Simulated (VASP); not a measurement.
Computed with PBEsol GGA, VASP's PBE PAW potentials (set 64) (plane waves; VASP 6.6.1).

The input files of a VASP run:

File KPOINTS:
```
Automatic mesh
0
Gamma
5 7 7
0 0 0
```

### INCAR
```
# general
SYSTEM              = SiC
PREC                = Accurate
ENCUT               = 620
LREAL               = F
LASPH               = T

# electronic loop
EDIFF               = 1E-6
NELM                = 100
ALGO                = Normal

# smearing
ISMEAR              = 0
SIGMA               = 0.05

# functional
GGA                 = PS

# ions
IBRION              = 2
NSW                 = 30
ISIF                = 3
EDIFFG              = -0.01

# output
LWAVE               = F
LCHARG              = F

# other
LATTICE_CONSTRAINTS = .FALSE. .FALSE. .TRUE.
```

File POSCAR:
```
SiC
1
    4.4908000000     0.0000000000     0.0000000000
    0.0000000000     3.1754755800     0.0000000000
    0.0000000000     0.0000000000     3.0572362657
Si C
2 2
Direct
  0.9985919374   0.0000000000   0.0000000000
  0.4985919374   0.5000000000   0.5000000000
  0.2514080626   0.0000000000   0.5000000000
  0.7514080626   0.5000000000   0.0000000000
```

POTCAR, in this order: Si C (PBE.64 set). Program: vasp_std.

Output of the run:

### OSZICAR
```
       N       E                     dE             d eps       ncg     rms          rms(c)
DAV:   1     0.382450712785E+02    0.38245E+02   -0.80408E+03  1152   0.133E+03
DAV:   2    -0.317567141191E+02   -0.70002E+02   -0.64303E+02  1772   0.195E+02
DAV:   3    -0.349862000481E+02   -0.32295E+01   -0.32108E+01  1484   0.420E+01
DAV:   4    -0.350274416252E+02   -0.41242E-01   -0.41205E-01  1436   0.544E+00
DAV:   5    -0.350282240683E+02   -0.78244E-03   -0.78231E-03  1448   0.703E-01    0.116E+01
DAV:   6    -0.318227507599E+02    0.32055E+01   -0.95262E+00  1432   0.193E+01    0.525E+00
DAV:   7    -0.317350255935E+02    0.87725E-01   -0.85042E-01  1512   0.608E+00    0.228E+00
DAV:   8    -0.317076856874E+02    0.27340E-01   -0.54359E-02  1380   0.170E+00    0.502E-01
DAV:   9    -0.317051861465E+02    0.24995E-02   -0.74646E-03  1412   0.615E-01    0.126E-01
DAV:  10    -0.317052955520E+02   -0.10941E-03   -0.57533E-04  1376   0.182E-01    0.568E-02
DAV:  11    -0.317052959184E+02   -0.36640E-06   -0.49746E-05  1440   0.595E-02    0.137E-02
DAV:  12    -0.317052959659E+02   -0.47539E-07   -0.28029E-06  1360   0.131E-02
   1 F= -.31705296E+02 E0= -.31705296E+02  d E =-.317053E+02
```

**OUTCAR**
```
------------------------ aborting loop because EDIFF is reached ----------------------------------------
  FORCE on cell =-STRESS in cart. coord.  units (eV):
  Direction    XX          YY          ZZ          XY          YZ          ZX
  --------------------------------------------------------------------------------------
  Total       -3.7475800     -4.6691113      0.0304023      0.0000000      0.0000000      0.0000000
  in kB     -137.7209477   -171.5865780      1.1172636      0.0000000      0.0000000      0.0000000
  external PRESSURE =    -102.7300874 kB  Pullay stress =       0.0000000 kB
  volume of cell :       43.60
      direct lattice vectors                 reciprocal lattice vectors
     4.490800000  0.000000000  0.000000000     0.222677474  0.000000000  0.000000000
     0.000000000  3.175475580  0.000000000     0.000000000  0.314913459  0.000000000
     0.000000000  0.000000000  3.057236266     0.000000000  0.000000000  0.327092810
  FREE ENERGIE OF THE ION-ELECTRON SYSTEM (eV)
  ---------------------------------------------------
  free  energy   TOTEN  =       -31.7052959659 eV

  energy  without entropy=      -31.7052959659  energy(sigma->0) =      -31.70529597

 reached required accuracy - stopping structural energy minimisation
```
(Selected blocks of OUTCAR.)

### OUTCAR
```
 val. band max:        7.7036884768   @ k =   0.0000   0.0000   0.0000

 cond. band min:       8.8078112092   @ k =   0.0000   0.0000   0.0000


 Fermi energy:         7.9352887361

 k-point     1 :       0.0000    0.0000    0.0000
  band No.  band energies     occupation
      1      -7.5387      2.00000
      2      -2.8128      2.00000
      3      -0.3391      2.00000
      4       4.1964      2.00000
      5       4.8331      2.00000
      6       7.3659      2.00000
      7       7.3862      2.00000
      8       7.7037      2.00000
      9       8.8078      0.00000
     10      11.8036      0.00000
     11      12.8514      0.00000
     12      13.9693      0.00000

 k-point     2 :       0.2000    0.0000    0.0000
  band No.  band energies     occupation
      1      -7.2938      2.00000
      2      -3.9062      2.00000
      3       0.9568      2.00000
      4       4.4021      2.00000
      5       5.0269      2.00000
      6       6.6101      2.00000
      7       6.8784      2.00000
      8       7.2873      2.00000
      9       9.2292      0.00000
     10      12.1010      0.00000
     11      13.2117      0.00000
     12      14.2997      0.00000

 k-point     3 :       0.4000    0.0000    0.0000
  band No.  band energies     occupation
      1      -6.5689      2.00000
      2      -5.4012      2.00000
      3       2.9996      2.00000
      4       4.9602      2.00000
      5       4.9981      2.00000
      6       5.5850      2.00000
      7       5.9012      2.00000
      8       6.4166      2.00000
      9      10.4390      0.00000
     10      12.0915      0.00000
     11      13.0026      0.00000
     12      14.2702      0.00000

 k-point     4 :       0.0000    0.1429    0.0000
  band No.  band energies     occupation
      1      -7.2910      2.00000
      2      -2.7743      2.00000
      3      -0.1506      2.00000
      4       3.0309      2.00000
      5       5.0127      2.00000
      6       6.2027      2.00000
...
```

The compound is SiC in the zinc blende structure. This cell stands for a (110) film, without vacuum or surfaces, held at an in-plane strain of +3 % and +3 %. The four-atom cell is twice the primitive one, so an X point of the primitive zone folds onto Γ. The conduction band minimum listed at Γ is such a folded X state, and the gap is not direct in the primitive zone. The band edges are those on the k-mesh, which misses the other X points.
